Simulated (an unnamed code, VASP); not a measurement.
## Cross-check of PtS2 between VASP and the unnamed code

Wanted: the spread between two codes on one cell, functional and k mesh. Of the first pair: The cell is taken from a series of runs on this material, whose earlier steps may have relaxed, scaled, displaced or heated it; both programs get it as it stands.

Calculated with the unnamed code; plane waves, with VASP 6.6.1 beside it; PBEsol.

## Step 1: Starting point

The cell holds 3 atoms: 1 Pt and 2 S. Cell: a = 3.520 Å, b = 3.520 Å, c = 20.000 Å, α = 90.0°, β = 90.0°, γ = 120.0°. Vacuum lies along c.

## Step 2: VASP: single point, PBEsol, pair 1

A single point takes one fixed geometry, so differences don't come from the geometry; what else differs is listed under the comparison.

Lines of VASP's logs that name or quote its potential files are left out.

File INCAR:

```
SYSTEM = PtS2
PREC = Accurate
ENCUT = 400
EDIFF = 1E-06
NELM = 120
ISMEAR = 0
SIGMA = 0.1
LREAL = .FALSE.
ALGO = Normal
GGA = PS
NBANDS = 17
LASPH = .TRUE.
LORBIT = 11
LWAVE = .FALSE.
LCHARG = .FALSE.
ISIF = 2
LDIPOL = .TRUE.
IDIPOL = 3
DIPOL = 0.5 0.5 0.5
LVHAR = .TRUE.
GGA_COMPAT = .FALSE.
EFERMI = MIDGAP
NELMDL = -8
KPAR = 2
```

File POSCAR:

```
PtS2
1.0
    3.5200000000      0.0000000000      0.0000000000
   -1.7600000000      3.0484100000      0.0000000000
    0.0000000000      0.0000000000     20.0000000000
Pt S
1 2
Direct
    0.0000000000      0.0000000000      0.5000000000
    0.3333333333      0.6666666667      0.5713000000
    0.6666666667      0.3333333333      0.4287000000
```

File KPOINTS:

```
Automatic mesh
0
Gamma
6 6 1
0 0 0
```

Potentials, in the order of the species: Pt and S (PBE family, release 64).

On the command line:

```bash
mpirun -np 2 vasp_std
```

Numbers of over 12 decimals in the logs are rounded to 6 here.

The program printed:

```text
[banner, memory and clock lines left out]
running    2 mpi-ranks, on    1 nodes
 distrk:  each k-point on    1 cores,    2 groups
 distr:  one band on    1 cores,    1 groups

 POSCAR found type information on POSCAR PtS
 POSCAR found :  2 types and       3 ions
|                                                                             |
|               ----> ADVICE to this user running VASP <----                  |
|                                                                             |
|     You enforced a specific xc type in the INCAR file but a different       |
|     [... a line on the potential file left out ...]
|     I HOPE YOU KNOW WHAT YOU ARE DOING!                                     |
|                                                                             |

 LDA part: xc-table for (Slater+PW92), standard interpolation
 POSCAR, INCAR and KPOINTS ok, starting setup
 FFT: planning ... GRIDC
 FFT: planning ... GRID_SOFT
 FFT: planning ... GRID
 WAVECAR not read
 entering main loop
       N       E                     dE             d eps       ncg     rms          rms(c)
DAV:   1     0.142277963868E+03    0.14228E+03   -0.71522E+03   238   0.802E+02
DAV:   2    -0.447885318242E+01   -0.14676E+03   -0.14042E+03   329   0.169E+02
DAV:   3    -0.175103573413E+02   -0.13032E+02   -0.12909E+02   297   0.611E+01
DAV:   4    -0.177542015443E+02   -0.24384E+00   -0.24333E+00   314   0.956E+00
DAV:   5    -0.177608559911E+02   -0.66544E-02   -0.66538E-02   339   0.152E+00
DAV:   6    -0.177611047323E+02   -0.24874E-03   -0.24874E-03   331   0.272E-01
DAV:   7    -0.177611173939E+02   -0.12662E-04   -0.12662E-04   331   0.566E-02
DAV:   8    -0.177611181670E+02   -0.77312E-06   -0.77296E-06   323   0.130E-02    0.146E+01
DAV:   9    -0.168220005893E+02    0.93912E+00   -0.69181E+00   268   0.242E+01    0.981E+00
DAV:  10    -0.165050291602E+02    0.31697E+00   -0.18978E+00   266   0.139E+01    0.395E+00
DAV:  11    -0.164572715979E+02    0.47758E-01   -0.13841E-01   304   0.314E+00    0.971E-01
DAV:  12    -0.164514645503E+02    0.58070E-02   -0.22041E-02   296   0.133E+00    0.282E-01
DAV:  13    -0.164515878448E+02   -0.12329E-03   -0.26462E-03   321   0.334E-01    0.164E-01
DAV:  14    -0.164516285459E+02   -0.40701E-04   -0.23830E-04   278   0.148E-01    0.679E-02
DAV:  15    -0.164516024706E+02    0.26075E-04   -0.96890E-05   314   0.915E-02    0.209E-02
DAV:  16    -0.164516069870E+02   -0.45164E-05   -0.11326E-05   290   0.189E-02    0.869E-03
DAV:  17    -0.164516321716E+02   -0.25185E-04   -0.19882E-05   284   0.192E-02    0.208E-02
DAV:  18    -0.164516379929E+02   -0.58213E-05   -0.22057E-06   242   0.103E-02    0.858E-03
DAV:  19    -0.164516539204E+02   -0.15927E-04   -0.17621E-06   237   0.789E-03    0.366E-03
DAV:  20    -0.164516601086E+02   -0.61882E-05   -0.31478E-07   250   0.418E-03    0.104E-03
DAV:  21    -0.164516688885E+02   -0.87798E-05   -0.48527E-07   212   0.233E-03    0.812E-04
DAV:  22    -0.164516701057E+02   -0.12172E-05   -0.42585E-08   250   0.860E-04    0.549E-04
DAV:  23    -0.164516714976E+02   -0.13918E-05   -0.10150E-07   232   0.827E-04    0.416E-04
DAV:  24    -0.164516716267E+02   -0.12919E-06   -0.71803E-09   257   0.381E-04
   1 F= -.16451672E+02 E0= -.16451672E+02  d E =-.463852E-28
```

OUTCAR, selected parts (step 2):

```text
ion  position               nearest neighbor table
   1  0.000  0.000  0.500-   2 2.48   3 2.48   3 2.48   2 2.48   3 2.48   2 2.48
   2  0.333  0.667  0.571-   1 2.48   1 2.48   1 2.48
   3  0.667  0.333  0.429-   1 2.48   1 2.48   1 2.48

  LATTYP: Found a hexagonal cell.
 ALAT       =     3.5200000000
 C/A-ratio  =     5.6818181818

 Subroutine GETGRP returns: Found 12 space group operations
 (whereof 12 operations were pure point group operations)

The static configuration has the point symmetry D_3d.

 Found      7 irreducible k-points:

   k-points           NKPTS =      7   k-points in BZ     NKDIM =      7   number of bands    NBANDS=     17

   dimension x,y,z NGX =    24 NGY =   24 NGZ =  140
   dimension x,y,z NGXF=    48 NGYF=   48 NGZF=  280

   ENCUT  =  400.0 eV  29.40 Ry    5.42 a.u.   5.74  5.74 32.61*2*pi/ulx,y,z

   NELECT =      22.0000    total number of electrons

 k-points in reciprocal lattice and weights: Automatic mesh
   0.00000000  0.00000000  0.00000000       0.028
   0.16666667 -0.00000000  0.00000000       0.167
   0.33333333 -0.00000000  0.00000000       0.167
   0.50000000 -0.00000000  0.00000000       0.083
   0.16666667  0.16666667  0.00000000       0.167
   0.33333333  0.16666667  0.00000000       0.333
   0.33333333  0.33333333  0.00000000       0.056

 dipolmoment           0.000000      0.000000     -0.000000 electrons x Angstroem

 average (electrostatic) potential at core
       1 -76.8886       2 -94.3422       3 -94.3422

 E-fermi :  -2.3167

 k-point     1 :       0.0000    0.0000    0.0000
  band No.  band energies     occupation
    ...
      7      -5.6517      2.00000
      8      -4.4510      2.00000
      9      -4.1865      2.00000
     10      -3.1578      2.00000
     11      -3.1578      2.00000
     12      -0.5142      0.00000
     13      -0.5142      0.00000
     14       1.9008      0.00000
     15       2.8148      0.00000
     16       3.0906      0.00000
    ...

 k-point     2 :       0.1667   -0.0000    0.0000
  band No.  band energies     occupation
    ...
      7      -5.8088      2.00000
      8      -5.0027      2.00000
      9      -3.8631      2.00000
     10      -3.2480      2.00000
     11      -3.0995      2.00000
     12      -1.5013      0.00000
     13      -0.7621      0.00000
     14       2.7139      0.00000
     15       3.2222      0.00000
     16       3.5611      0.00000
    ...

 k-point     3 :       0.3333   -0.0000    0.0000
  band No.  band energies     occupation
    ...
      7      -5.5959      2.00000
      8      -5.2851      2.00000
      9      -4.6393      2.00000
     10      -3.6182      2.00000
     11      -3.6140      2.00000
     12      -1.2652      0.00000
     13      -0.8187      0.00000
     14       2.2631      0.00000
     15       3.7489      0.00000
     16       4.4071      0.00000
    ...

  Total       -3.9485953     -3.9485968     -6.4410815      0.0000000      0.0000000      0.0000000
  in kB      -29.4786217    -29.4786329    -48.0865192      0.0000000      0.0000000      0.0000000
  external PRESSURE =     -35.6812580 kB  Pullay stress =       0.0000000 kB

  energy-cutoff  :      400.00
  volume of cell :      214.61
      direct lattice vectors                 reciprocal lattice vectors
     3.520000000  0.000000000  0.000000000     0.284090909  0.164019932  0.000000000
    -1.760000000  3.048410000  0.000000000     0.000000000  0.328039863  0.000000000
     0.000000000  0.000000000 20.000000000     0.000000000  0.000000000  0.050000000

 POSITION                                       TOTAL-FORCE (eV/Angst)
 -----------------------------------------------------------------------------------
      0.00000      0.00000     10.00000        -0.000000      0.000000      0.000000
     -0.00000      2.03227     11.42600        -0.000000      0.000000     -2.250197
      1.76000      1.01614      8.57400         0.000000     -0.000000      2.250197
 -----------------------------------------------------------------------------------
    total drift:                                0.000000      0.000000     -0.000000

  FREE ENERGIE OF THE ION-ELECTRON SYSTEM (eV)
  ---------------------------------------------------
  free  energy   TOTEN  =       -16.4516716267 eV

  energy  without entropy=      -16.4516716267  energy(sigma->0) =      -16.45167163

 vacuum level on the upper side and lower side of the slab         3.068         3.068

 total charge
# of ion       s       p       d       tot
------------------------------------------
    1        0.627   0.627   7.901   9.155
    2        1.360   2.202   0.000   3.562
    3        1.360   2.202   0.000   3.562
--------------------------------------------------
tot          3.347   5.032   7.901  16.280

[... 3 further parts left out ...]
```

The run ends at a pressure of -3.57 GPa, with forces up to 2.3 eV/Å.

## Step 3: unnamed code: single point, PBEsol, pair 1

The unnamed code runs on its PAW soft_1 files.

The same cell, functional, mesh and smearing now go to the unnamed code, which takes its cutoff from its data sets.

File input.yaml:

```yaml
crystal:
  lattice:
    - [3.52, 0.0, 0.0]
    - [-1.76, 3.04841, 0.0]
    - [0.0, 0.0, 20.0]
  atoms:
    - { symbol: Pt, position: [0.0, 0.0, 0.5] }
    - { symbol: S, position: [0.333333, 0.666667, 0.5713] }
    - { symbol: S, position: [0.666667, 0.333333, 0.4287] }
  periodic: [true, true, false]
kpoints:
  mp_grid: { grid: [6, 6, 1] }
hamiltonian:
  xc: pbesol
  pseudopotentials: { kind: paw, paw: { folder: soft_1 }, xc_functional: pbe }
scf:
  occupations: { method: gaussian, width: 0.1 }
output:
  forces: true
  stress: true
  eigenvalues: true
```

On the command line:

```bash
dft run input.yaml --threads 4 --pin off --max-ram 16384MiB --backend cpu --events-out ev --progress --plain --runs-dir out
```

The program printed:

```text
Warning: crystal.periodic: the lattice vector that does not repeat stood 0.000° off the slab's normal, 20.000 Å along it as the deck builds it. The run solves the slab on a vector along the normal, 29.504 Å long, with every atom where it was (on the deck's vector they left 17.15 Å outside them, and the widest stretch free of ions among them is 1.43 Å). A fractional position that the run reports is one of the run's ce [...]
Warning: the atoms were moved onto the symmetric positions of the space group found under crystal.symmetry.tolerance 1.0e-5 (fractional; no operation is sought that the atoms, as they stand in a round, miss by more than twice it, and no atom is moved by as much as it), and the run uses the moved positions. Before a round's move an operation carried an atom to 3.52e-6 Å from where it should land, the largest such dist [...]
crystal.periodic: the lattice vector that does not repeat stood 0.000° off the slab's normal, 20.000 Å along it as the deck builds it. The run solves the slab on a vector along the normal, 29.504 Å long, with every atom where it was (on the deck's vector they left 17.15 Å outside them, and the widest stretch free of ions among them is 1.43 Å). A fractional position that the run reports is one of the run's cell, which [...]
Engine: dft, aarch64-unknown-linux-gnu
Pseudopotentials: kind: paw
Pseudopotential: Pt, paw, valence charge 18, recommended cutoff 420 eV (normal), soft_1/Pt.paw
Pseudopotential: S, paw, valence charge 6, recommended cutoff 420 eV (normal), soft_1/S.paw
Functional definition: PBEsol
  exchange = pbesol_x
  correlation = pbesol_c
Crystal: 3 atoms, lattice volume = 316.590 Å³
Basis set: ecut = 420 eV, 6153 PW (Γ), exchange–correlation on 48×48×400 points (8 copies of the dense FFT grid, shifted against one another)
Bands: 19, of which v1, the nominal top of the filled ones, is band 15 counted from 1 (14 counted from 0)
Symmetry: 12 space group operations
Space group: P-3m1 (ITA 164), of the structure as read, at distance tolerance 6.8e-5 Å
k-points: 7 of 36
Non-local potential: Pt, projectors of the file, l = 0: 3, l = 1: 2, l = 2: 2, l = 3: 1
Non-local potential: S, projectors of the file, l = 0: 2, l = 1: 2, l = 2: 1
PAW form: soft (Blöchl's): semilocal exchange-correlation on the pseudo side does not see the compensation charge
PAW frozen core: Pt, regenerated for the run's functional, and the local potential with it (the file was generated under x = pbe(κ = 0.804, μ = 0.219515), c = pbe(β = 0.066725))
PAW frozen core: S, regenerated for the run's functional, and the local potential with it (the file was generated under x = pbe(κ = 0.804, μ = 0.219515), c = pbe(β = 0.066725))
PAW one-centre angular grid: Pt, 590 points (default); XC on 64 Gauss nodes
PAW one-centre angular grid: S, 110 points (default); XC on 64 Gauss nodes
Initial density: superposition of atomic densities (neutral atoms: chi_scale 0, normalization atom)
Initial wavefunctions: pseudopotential atomic-orbital guess
Functional: x = pbesol(κ = 0.804, μ = 0.123457), c = pbesol(β = 0.046)
SCF iter   1: F=—  HF=-14157.190306 eV  |F-HF|=—  |Δ(HF+E_count)|=         —  Δρ=4.25e-2  dr2=6.99e0  ethr=3.10e-3  ⟨swp⟩=14.7  Hψ=1250  notcnv=0
preconditioner: auto → none  [insulator: Δε(μ)=1.696 eV  Ē_g=8.603 eV  σ=0.100 eV  W_gap=1.00  n_scr=16 (ndim 8)  ℏωp=9.8 eV  f_vac=0.772  D(μ)=0.00/eV (n_scr^D=0)  ε∞_Penn≈2.3]
SCF iter   2: F=—  HF=-14159.019202 eV  |F-HF|=—  |Δ(HF+E_count)|=    1.83e0  Δρ=4.74e-2  dr2=1.63e1  ethr=3.10e-3  ⟨swp⟩=5.7  Hψ=535  notcnv=0  recentre
SCF iter   3: F=—  HF=-14155.951440 eV  |F-HF|=—  |Δ(HF+E_count)|=    3.07e0  Δρ=1.29e-2  dr2=2.02e-1  ethr=3.10e-3  ⟨swp⟩=4.6  Hψ=441  notcnv=0
SCF iter   4: F=—  HF=-14155.906208 eV  |F-HF|=—  |Δ(HF+E_count)|=   4.52e-2  Δρ=3.90e-3  dr2=3.03e-2  ethr=6.72e-4  ⟨swp⟩=2.4  Hψ=277  notcnv=0
SCF iter   5: F=—  HF=-14155.903142 eV  |F-HF|=—  |Δ(HF+E_count)|=   3.07e-3  Δρ=6.00e-4  dr2=1.03e-3  ethr=1.01e-4  ⟨swp⟩=3.7  Hψ=313  notcnv=0
SCF iter   6: F=—  HF=-14155.903253 eV  |F-HF|=—  |Δ(HF+E_count)|=   1.12e-4  Δρ=5.74e-4  dr2=1.20e-3  ethr=3.43e-6  ⟨swp⟩=3.4  Hψ=312  notcnv=0
SCF iter   7: F=—  HF=-14155.902789 eV  |F-HF|=—  |Δ(HF+E_count)|=   4.64e-4  Δρ=7.39e-5  dr2=1.66e-5  ethr=3.43e-6  ⟨swp⟩=3.1  Hψ=272  notcnv=0
SCF iter   8: F=—  HF=-14155.902748 eV  |F-HF|=—  |Δ(HF+E_count)|=   4.11e-5  Δρ=1.34e-5  dr2=5.66e-7  ethr=5.53e-8  ⟨swp⟩=3.7  Hψ=329  notcnv=0
SCF iter   9: F=-14155.902748 eV  HF=-14155.902748 eV  |F-HF|=6.43e-8  |Δ(HF+E_count)|=   2.20e-7  Δρ=4.88e-6  dr2=7.84e-8  ethr=3.33e-10  ⟨swp⟩=16.0  Hψ=1021  notcnv=0
SCF 1 converged in 9 iterations: F = -14155.902748 eV  dr2 = 7.84e-8
  greatest PAW one-centre occupation: 1.000 electrons in one spin orbital (limit 2), on the Pt atom at site 0 (counted from 0), in its partial waves of l = 0
SCF converged after 9 iterations
Free energy (F): -14155.902748 eV
Harris-Foulkes:  -14155.902748 eV  (|F-HF|=6.43e-8)
Internal energy: -14155.902748 eV  (E = F + TS)
E sigma→0 (E₀):  -14155.902748 eV
Fermi energy:    -5.401226 eV
--- Per-component energies (eV) ---
  E_band       = -796.489461
  E_kinetic    = 798.127440
  E_local      = -49461.945634  (includes V_loc(G=0)·N_el)
  E_nonlocal   = 275.379367
  E_hartree    = 24180.451877
  E_xc         = -402.928437
  E_vxc        = -430.647848  (∫ρ·V_xc dr)
  E_paw        = -10529.426579  (= ΣΔE_a)
  E_vpaw       = -338.293721  (= ΣTr[D̂ρ^β])
  E_aug_tail   = 0.001093  (compensation charges beyond the density's cutoff)
  E_ewald      = 20984.027195
  E_core_change = 0.410930  (= ΣΔE_core)
  E_smearing   = -0.000000  (= −TS)
  E_closure    = -0.000000  (closes the sum)
  Σ components = -14155.902748   (vs F -14155.902748, Δ=0.00e0)
--- Forces (eV/Å), atoms counted from 1 ---
  atom   1  Pt    -0.00000000     0.00000000     0.00000000
  atom   2  S     -0.00000000     0.00000000    -2.23219788
  atom   3  S     -0.00000000    -0.00000000     2.23219788
  max |Σ_I F_I| component: 6.94e-18 eV/Å
--- 2D stress c σ (N/m, compression-positive) ---
       -5.759087       0.000000       0.000000
        0.000000      -5.759087       0.000000
        0.000000       0.000000       0.000000
  P = ½ c Tr σ = -5.7591 N/m
--- Band table (eV; the first three rows and the last of 7) ---
  k-point 0: bands = [... 11 lower, -7.5233, -7.2716, -6.2462, -6.2462, -3.5961, -3.5961, -1.1869, -0.3106]
  k-point 1: bands = [... 11 lower, -8.0809, -6.9457, -6.3312, -6.1866, -4.5850, -3.8436, -0.3647, 0.1046]
  k-point 2: bands = [... 11 lower, -8.3645, -7.7174, -6.7045, -6.6948, -4.3512, -3.8988, -0.8444, 0.6390]
  k-point 6: bands = [... 11 lower, -8.6540, -8.1424, -6.8459, -6.8459, -4.4560, -4.4560, -0.3794, 2.0607]
```

Run time: 1 s. Hardware: 4 threads of Arm Neoverse V2, shared host; peak memory 0.51 GiB.

## Step 4: Side by side

Known differences besides the potentials themselves: the unnamed code cuts the interaction across the vacuum, VASP repeats the sheet with a dipole correction (LDIPOL); the data sets hold 30 valence electrons in the unnamed code (on its PAW soft_1 files) and 22 in VASP; the cutoff is 420 eV in the unnamed code and 400 eV in VASP; the unnamed code makes its cores anew for this functional, VASP keeps those of its PBE data sets. Total energies have different zeros and are not compared.

Compared:

```tsv
quantity	unnamed code	VASP	difference
gap on the k mesh (eV)	1.571	1.566	+0.005
```

Forces (eV/Å; atoms numbered as in POSCAR):

```tsv
atom	unnamed code x, y, z	VASP x, y, z
Pt1	0.000, 0.000, 0.000	0.000, 0.000, 0.000
S2	0.000, 0.000, -2.232	0.000, 0.000, -2.250
S3	0.000, 0.000, 2.232	0.000, 0.000, 2.250
```

The forces differ by 8.5 meV/Å r.m.s., which is 0.8 % of the r.m.s. force of 1.061 eV/Å (both taken over all components). A gap on the mesh is an upper bound, since the band edges may lie between its points; neither run holds spin-orbit coupling, which can move the band edges of a compound of Pt. Where the cell holds vacuum, a pressure given here is an average over it and none of the material.

## Step 5: unnamed code: relaxation, PBEsol

The two programs are compared at the cell with which this relaxation starts, whose forces are those of its first step.

The structure compared here is the start of the unnamed-code relaxation; VASP solves that cell, so the two are compared at the walk's first step.

input.yaml, the sections that differ from step 3:

```yaml
crystal:
  lattice:
    - [3.4297732245, 0.0, 0.0]
    - [-1.7148866123, 2.9702707417, 0.0]
    - [0.0, 0.0, 29.504]
  atoms:
    - { symbol: Pt, position: [0.0, 0.0, 0.3389370933] }
    - { symbol: S, position: [0.3333333333, 0.6666666667, 0.3816078025] }
    - { symbol: S, position: [0.6666666667, 0.3333333333, 0.2962663841] }
  periodic: [true, true, false]
kpoints:
  mp_grid: { grid: [9, 9, 1] }
scf:
  occupations: { method: fixed }
relax:
  adjacent_minimum: "off"
  f_tol: 0.001
  max_steps: 60
# hamiltonian, output: as in step 3
```

The program printed:

```text
[...]
--- Relaxed structure (4 steps of the walk, 4 accepted, 0 SCFs on fresh bases) ---
  F+E_penalty+E_count = -14156.31058956 eV   max|allowed force component| = 4.361e-5 eV/Å
  cell:  # Å, volume = 300.5677 Å³
    - [3.429773, 2.886750333789227e-11, 0.0]
    - [-1.714887, 2.970271, 0.0]
    - [0.0, 0.0, 29.504]
  atoms:
    - { symbol: Pt, position: [0, 0, 0.338937] }
    - { symbol: S, position: [0.333333, 0.666667, 0.382344] }
    - { symbol: S, position: [0.666667, 0.333333, 0.295530] }
[key lines of the parts left out:]
SCF converged after 4 iterations
Free energy (F): -14156.310590 eV
Fermi energy:    -6.314355 eV
P = ½ c Tr σ = 3.6615 N/m
```

Wall time 4.9 s (4 threads of Arm Neoverse V2, shared host); peak memory 0.54 GiB.

(Part 1 of 2 ends here.)

[Lines on the potential files, build, host, timing and source positions are cut from VASP's logs without a mark.]

[Logs are printed without paths, hosts, clocks, repeated set-up lines and the standing remarks that a program may print on its own settings, such as how far it seeks lower states.]

[Hosts, paths, dates, database ids (printed as entryN), source tags and the programs' standing remarks are cut or masked in the printed files.]

[VASP runs that did not converge can be left out without a line of their own.]
